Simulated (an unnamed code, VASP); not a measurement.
**Two plane-wave programs on HfBrF3**

File INCAR:

```
SYSTEM = HfBrF3
ALGO = Normal ; EDIFF = 1E-6
EDIFFG = -0.04 ; ENCUT = 600
GGA = PE ; IBRION = 2
ISIF = 3 ; ISMEAR = 0
LASPH = .True. ; LCHARG = .False.
LREAL = .False. ; LWAVE = .False.
NELM = 80 ; NSW = 90
PREC = Accurate ; SIGMA = 0.1
```

Contents of KPOINTS:

```
k-points
0
Gamma
  4 4 4
  0 0 0
```

File POSCAR:

```
HfBrF3
1.0
    4.3137898000      0.0000000000      0.0000000000
    0.0000000000      4.3137898000      0.0000000000
    0.0000000000      0.0000000000      4.3137898000
Hf Br F
1 1 3
Direct
    0.0000000000      0.0000000000      0.0000000000
    0.5000000000      0.5000000000      0.5000000000
    0.5000000000      0.5000000000      0.0000000000
    0.5000000000      0.0000000000      0.5000000000
    0.0000000000      0.5000000000      0.5000000000
```

Input for the unnamed code:

```yaml
crystal:
  lattice:
    - [4.3137898, 0.0, 0.0]
    - [0.0, 4.3137898, 0.0]
    - [0.0, 0.0, 4.3137898]
  atoms:
    - { symbol: Hf, position: [0.0, 0.0, 0.0] }
    - { symbol: Br, position: [0.5, 0.5, 0.5] }
    - { symbol: F, position: [0.5, 0.5, 0.0] }
    - { symbol: F, position: [0.5, 0.0, 0.5] }
    - { symbol: F, position: [0.0, 0.5, 0.5] }
basis:
  ecutwfc: 420
kpoints:
  mp_grid: { grid: [4, 4, 4] }
hamiltonian:
  xc: pbe
scf:
  occupations: { method: gaussian, width: 0.1 }
  lower_state_search: "off"
output:
  forces: true
  stress: true
  eigenvalues: true
relax:
  adjacent_minimum: "off"
  f_tol: 0.04
  max_steps: 70
  cell: { stress_tol: 0.4 }
```

Change from the starting cell: species swapped into the SrTaO3 type (Pm-3m, No. 221).

Alike in both runs: task relaxation of cell and atoms; functional PBE; k mesh 4 × 4 × 4; occupations gaussian, width 0.1 eV; no spin polarisation.

```csv
,VASP,unnamed code
version,VASP 6.6.1,unnamed code
potentials or method,"VASP PAW PBE potentials, release 64 (Hf_pv, Br, F)","scalar-relativistic, plane waves, PAW"
plane-wave cutoff (eV),600,420
valence electrons in the cell,38,54
```

```tsv
	VASP	unnamed code	unnamed code less VASP
gap on the k mesh at the Fermi level, each at its own relaxed structure (eV)	none	none	-
relaxed volume (Å³/atom)	18.95	19.05	+0.103
relaxed cell length with the largest relative difference (Å)	4.559	4.567	+0.0083
energy change over the relaxation (meV/atom)	-106	-113	-6.9
```

A gap of «none» marks a metal or a gap that the smearing closes. The two sets of potentials don't hold the same shells in valence.

Caveats: the k mesh is coarse (spacing up to 0.36 Å⁻¹), so the values aren't converged; the volume moved by over 15 %. The runs have no spin-orbit coupling, so splittings on Hf are missing.

Time and hardware:

- unnamed code: 6.2 s of wall time on 1 thread of an AMD EPYC 9R45 (Zen 5), started by `dft run input.yaml --threads 1 --pin off --max-ram 2048MiB --backend cpu --events-out ev --progress --plain --runs-dir out`.

Each time is that of a single run on a shared host, so it is rough. The unnamed code's time covers its whole relaxation, of 6 steps. The unnamed code was a development build. These times show the scale of the cost.
